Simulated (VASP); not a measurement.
Here is a VASP 6.6.1 calculation.

Contents of INCAR:

```
SYSTEM = NaAl2Si2
PREC     = Accurate       ! precision mode
ENCUT    = 520            ! plane-wave cutoff, eV
EDIFF    = 1E-7           ! SCF threshold, eV
ISMEAR   = 1              ! smearing method
SIGMA    = 0.15           ! smearing width, eV
LREAL    = .False.        ! projectors in reciprocal space
LASPH    = .True.         ! aspherical terms in the spheres
NELM     = 60             ! most SCF steps
ALGO     = Fast           ! electronic algorithm
ISIF     = 2              ! what is computed and relaxed
LWAVE    = .False.        ! write WAVECAR
LCHARG   = .False.        ! write CHGCAR
GGA      = PE             ! functional
NBANDS   = 18             ! bands
```

Contents of KPOINTS:

```
regular mesh
0
Gamma
  3 4 2
  0 0 0
```

Contents of POSCAR:

```
NaAl2Si2
1.0
    4.3675520000     -0.1200950000     -0.0848100000
   -0.1200950000      4.1792080000     -0.0301240000
   -0.1513450000     -0.0537570000      7.5318660000
Al Si Na
2 2 1
Direct
    0.7384763303      0.2758906316      0.9898621546
    0.2486888303      0.7691395899      0.0197005444
    0.2624901356      0.2221505399      0.2265297672
    0.7324002109      0.7802767181      0.7862808390
    0.2485170996      0.2053352682      0.6186568182
```

Potentials or basis: VASP PAW PBE potentials, release 64 (Al, Si, Na_pv).

Launch:

```sh
$ cat potpaw_PBE.64/Al/POTCAR potpaw_PBE.64/Si/POTCAR potpaw_PBE.64/Na_pv/POTCAR > POTCAR
$ mpirun -np 1 vasp_std > vasp.out
```

Problem. Predict the band gap on the k mesh.

Solution. None (metal or under the smearing width).

Problem. Predict the largest force.

Solution. 1.054 eV/Å.

Problem. Predict the pressure.

Solution. -4.3 GPa.

Forces in eV/Å, atoms in the order of the input:
```
Al   0.088 -0.002  0.681
Al  -0.030 -0.735 -0.634
Si  -0.049  0.921 -0.509
Si   0.035 -0.323  0.556
Na  -0.044  0.138 -0.093
```

Caveat: the k mesh is coarse (spacing up to 0.48 Å⁻¹), so the values aren't converged.

Run time: the PBE single point behind this (5 atoms in its input) took 28 s on one MPI rank of Intel Xeon 6975P-C (Granite Rapids). The host was shared, so the time is rough.
